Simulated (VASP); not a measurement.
Calculation: PBE GGA, VASP's PBE PAW potentials (set 64) (plane waves; VASP 6.6.1).

Input for VASP

**KPOINTS**
```
kpoints
0
gamma
 7 7 7
```

**INCAR**
```
SYSTEM = AlFe
LREAL = .False.   # projection in real space or not
LORBIT = 11
ISMEAR = 0   # Gaussian
NELM = 100   # most electronic steps
LCHARG = .False.
LASPH = .True.   # aspherical one-centre terms
ENCUT = 300   # plane-wave cut-off (eV)
LWAVE = .False.
EDIFF = 1E-6   # SCF stop (eV)
LMAXMIX = 4   # l cut-off of mixed one-centre charges
GGA = PE
ISIF = 2   # forces and stress, cell fixed
ISPIN = 2   # spin-polarised
SIGMA = 0.1   # width (eV)
ALGO = Normal
PREC = Accurate
```

File POSCAR:
```
AlFe
2.845510
  1.0000000000   0.0000000000   0.0000000000
  0.0000000000   1.0000000000   0.0000000000
  0.0000000000   0.0000000000   1.0000000000
Al Fe
1 1
Cartesian
 -0.0031850000  -0.0147630000  -0.0027520000
  0.5031850000   0.5147630000   0.5027520000
```

POTCAR, in this order: Al Fe (PBE.64 set). Program: vasp_std. The INCAR's line for the spin-polarised start is left out here.

At this cut-off the stress carries a Pulay error, which pulls relaxed volumes low. The run has a spin-polarised start.

Predict the energy per atom (σ→0), cell moment, pressure, largest force.

The energy per atom (σ→0) comes out as -6.300 eV/atom and the cell moment is 0.60 μB. The pressure comes out as 61.3 kbar and the largest force comes out as 0.777 eV/Å.

### OSZICAR
```
...
DAV:   9    -0.126074557854E+02    0.21520E-02   -0.27292E-02  9582   0.183E+00    0.113E+00
DAV:  10    -0.126066454528E+02    0.81033E-03   -0.79511E-03  9910   0.842E-01    0.328E-01
DAV:  11    -0.126069302465E+02   -0.28479E-03   -0.16416E-03  9854   0.441E-01    0.135E-01
DAV:  12    -0.126069585991E+02   -0.28353E-04   -0.13728E-04  9111   0.121E-01    0.589E-02
DAV:  13    -0.126069469289E+02    0.11670E-04   -0.21171E-05  8899   0.546E-02    0.145E-02
DAV:  14    -0.126069502220E+02   -0.32931E-05   -0.65217E-06  6342   0.323E-02    0.612E-03
DAV:  15    -0.126069504047E+02   -0.18262E-06   -0.66382E-07  4012   0.961E-03
   1 F= -.12606950E+02 E0= -.12600859E+02  d E =-.121835E-01  mag=     0.5967
```

The structure comes from a computed database's AlFe entry; how it stands against other phases isn't given here. The cell was not relaxed at this level, atoms are displaced from their ideal sites.
